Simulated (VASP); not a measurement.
VASP runs on VN (rock salt) share one base input (PBE GGA, plane waves, VASP's PBE PAW potentials (set 64)) and change the settings named in each case.

INCAR:
```
SYSTEM  =  VN
PREC  =  Accurate; ENCUT  =  520; LREAL  =  .FALSE.
LASPH  =  .TRUE.
EDIFF  =  1E-6; NELM  =  100; ALGO  =  Normal
LMAXMIX  =  4
ISMEAR  =  1; SIGMA  =  0.1
GGA  =  PE
ISIF  =  2
LWAVE  =  .FALSE.; LCHARG  =  .FALSE.
```

POSCAR:
```
VN
4.140
  0.0000000000   0.5000000000   0.5000000000
  0.5000000000   0.0000000000   0.5000000000
  0.5000000000   0.5000000000   0.0000000000
V N
1 1
direct
  0.0000000000   0.0000000000   0.0000000000
  0.5000000000   0.5000000000   0.5000000000
```

KPOINTS:
```
Automatic mesh
0
Gamma
14 14 14
0 0 0
```

POTCAR, in this order: V_sv N (PBE.64 set). Program: vasp_std.

```json
[
 {"change": "base run", "pressure (GPa)": "-4.30", "electronic steps": "13"},
 {"change": "AMIX = 1.0, BMIX = 0.0001, IMIX = 4", "pressure (GPa)": "-4.41", "electronic steps": "16"},
 {"change": "AMIX = 0.2, BMIX = 0.0001, IMIX = 4", "pressure (GPa)": "-4.43", "electronic steps": "16"},
 {"change": "AMIX = 0.05, BMIX = 0.0001, IMIX = 1", "pressure (GPa)": "-3.78", "electronic steps": "[?]"},
 {"change": "AMIX = 0.1, BMIX = 3.0, IMIX = 4", "pressure (GPa)": "-4.51", "electronic steps": "16"},
 {"change": "AMIX = 1.0, BMIX = 3.0, IMIX = 1 (crashed)", "pressure (GPa)": "-", "electronic steps": "28"}
]
```

**Question.** Complete the blanks.

**Answer.** 
- AMIX = 0.05, BMIX = 0.0001, IMIX = 1, electronic steps: 81

Left out are runs that ran out of time, are held back, or changed the cell or the kind of run, fixed moments of cells without a moment, rows past the twelfth, gaps on odd meshes and pressures of charged cells.

The compound is VN in the rock salt structure, which distorts at low temperature. The cell was not relaxed at this level. Mixing settings change the path to self-consistency, not the converged state: the pressures differ only because the runs stop at EDIFF before the density is fully converged. The run is not spin-polarised, so no magnetic state was tried.
